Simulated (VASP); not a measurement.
Given:

```xyz
8
Lattice="3.0259 1.7470 6.0172 -3.0259 1.7470 6.0172 0.0000 -3.4941 6.0172" Properties=species:S:1:pos:R:3 pbc="T T T"
Cr     0.0000     0.0000     6.0196
Cr     0.0000     0.0000    12.0319
Cl     1.9506    -0.1187     7.3650
Cl    -1.9506     0.1187    10.6865
Cl    -0.8725     1.7486     7.3650
Cl     0.8725    -1.7486    10.6865
Cl    -1.0781    -1.6299     7.3650
Cl     1.0781     1.6299    10.6865
```

Computed with PBEsol GGA, VASP's PBE PAW potentials (set 64) (plane waves; VASP 6.6.1). Settings: 300 eV cut-off, 3×3×3 Γ-centred mesh, Fermi-Dirac smearing of 0.050 eV, potentials Cr_pv Cl.

At this cut-off the stress carries a Pulay error, which pulls relaxed volumes low. Energy and stress use the plane-wave basis of the starting cell. The run has a spin-polarised start. Other spin orders were not tried in this run.

Q: The ions, cell shape and volume are relaxed. Predict the relaxed structure.

A: 
```xyz
8
Lattice="2.9609 1.7095 5.9211 -2.9609 1.7095 5.9211 0.0000 -3.4190 5.9211" Properties=species:S:1:pos:R:3 pbc="T T T"
Cr     0.0000     0.0000     5.9228
Cr     0.0000     0.0000    11.8406
Cl     1.9090    -0.1150     7.2388
Cl    -1.9090     0.1150    10.5247
Cl    -0.8549     1.7108     7.2388
Cl     0.8549    -1.7108    10.5247
Cl    -1.0541    -1.5957     7.2388
Cl     1.0541     1.5957    10.5247
```
Space group R-3 (148), at a tolerance of 0.03 Å. The cell ends with 6.00 μB, on the sites 2.83 2.83 -0.02 -0.02 -0.02 -0.02 -0.02 -0.02 μB.

Q: How do energy and volume change from the first to the last step?

A: The energy (σ→0) changes by -18.8 meV/atom and the volume by -5.8 %, in 15 ionic steps.

The structure comes from a computed database's CrCl3 entry (R-3); how it stands against other phases isn't given here. This run relaxes it. CrCl3 is layered, and PBEsol was run without a dispersion correction, so the spacing between layers, and with it the volume, is less certain than the bonds within a layer. Symmetry was kept, so distortions that lower it aren't found. The k-mesh is coarse (spacing up to 0.43 per Å, 2π included), so the numbers may not be converged in it. The run is one of a series of settings (EDIFFG = -0.01, IBRION = 2, ISIF = 3, NSW = 50 against the base run), some of them coarse on purpose.
